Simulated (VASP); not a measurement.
Data:

```yaml
crystal:
  lattice:
    - [0.00000, 3.29836, 3.20787]
    - [3.25861, 0.00000, 3.20787]
    - [3.25861, 3.29836, 0.00000]
  atoms:
    - { symbol: Cd, position: [0.00000, 0.00000, 0.00000] }
    - { symbol: Te, position: [0.24211, 0.25789, 0.25789] }
```

These are PBE GGA, VASP's PBE PAW potentials (set 64) (plane waves; VASP) values and carry that method's errors. Run with 400 eV cut-off, 6×6×6 Γ-centred mesh, Gaussian smearing of 0.050 eV, potentials Cd Te.

Question: Give the stress tensor in GPa (positive for a compressed cell).

Answer: 
```
 1.80   0.00   0.00
 0.00   1.65  -0.75
 0.00  -0.75   2.05
```
The pressure is its mean diagonal, 1.83 GPa.

The compound is CdTe in the zinc blende structure. The cell was not relaxed at this level, atoms are displaced from their ideal sites.
